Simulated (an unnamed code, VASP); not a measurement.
**One calculation of SnC2, two programs**

Contents of INCAR:

```
ALGO = Normal ; EDIFF = 1E-7
EDIFFG = -0.04 ; ENCUT = 600
GGA = PE ; IBRION = 2
ISIF = 3 ; ISMEAR = 0
LASPH = T ; LCHARG = F
LREAL = F ; LWAVE = F
NELM = 100 ; NSW = 90
PREC = Accurate ; SIGMA = 0.1
```

The input KPOINTS:

```
k-points
0
Gamma
  6 6 4
```

POSCAR

```
SnC2
1.0
    2.9279588800      0.0000000000      0.0000000000
   -1.4639794400      2.5356867700      0.0000000000
    0.0000000000      0.0000000000      4.6155828600
Sn C
1 2
Direct
    0.0000000000      0.0000000000      0.0000000000
    0.6666666700      0.3333333300      0.7249647000
    0.6666666700      0.3333333300      0.2750353000
```

Input for the unnamed code:

```yaml
crystal:
  lattice:
    - [2.92795888, 0.0, 0.0]
    - [-1.46397944, 2.53568677, 0.0]
    - [0.0, 0.0, 4.61558286]
  atoms:
    - { symbol: Sn, position: [0.0, 0.0, 0.0] }
    - { symbol: C, position: [0.66666667, 0.33333333, 0.7249647] }
    - { symbol: C, position: [0.66666667, 0.33333333, 0.2750353] }
basis:
  ecutwfc: 420
kpoints:
  mp_grid: { grid: [6, 6, 4] }
hamiltonian:
  xc: pbe
scf:
  occupations: { method: gaussian, width: 0.1 }
  lower_state_search: "off"
output:
  forces: true
  stress: true
  eigenvalues: true
relax:
  adjacent_minimum: "off"
  f_tol: 0.04
  max_steps: 70
  cell: { stress_tol: 0.4 }
```

Alike in both runs: task relaxation of cell and atoms; functional PBE; k mesh 6 × 6 × 4; occupations gaussian, width 0.1 eV; no spin polarisation.

```csv
,VASP,unnamed code
version,VASP 6.6.1,unnamed code
potentials or method,"VASP PAW PBE potentials, release 64 (Sn_d, C)","scalar-relativistic, plane waves, PAW"
plane-wave cutoff (eV),600,420
valence electrons in the cell,22,22
```

```csv
,VASP,unnamed code,unnamed code less VASP
"gap on the k mesh at the Fermi level, each at its own relaxed structure (eV)",none,none,-
relaxed volume (Å³/atom),13.44,13.41,-0.035
relaxed cell length with the largest relative difference (Å),4.159,4.154,-0.0049
energy change over the relaxation (meV/atom),-1898,-1901,-3.4
```

A gap of «none» marks a metal or a gap that the smearing closes.

Caveats: the k mesh is coarse (spacing up to 0.41 Å⁻¹), so the values aren't converged; the volume moved by over 15 % (VASP).

How long it took:

|  | unnamed code | VASP |
| --- | --- | --- |
| wall time | 11 s | not given |
| run on | 1 thread | 1 core |
| processor | AMD EPYC 7R43 (Zen 3) | Intel Xeon Platinum 8488C (Sapphire Rapids) |
| launch command | `dft run input.yaml --threads 1 --pin off --max-ram 2560MiB --backend cpu --events-out ev --progress --plain --runs-dir out` | `mpirun -np 1 vasp_std > vasp.out` |

Each run was timed once on a shared host, so it is rough. The unnamed code's time covers its whole relaxation, of 11 steps. The unnamed code was a development build. These times show the scale of the cost.
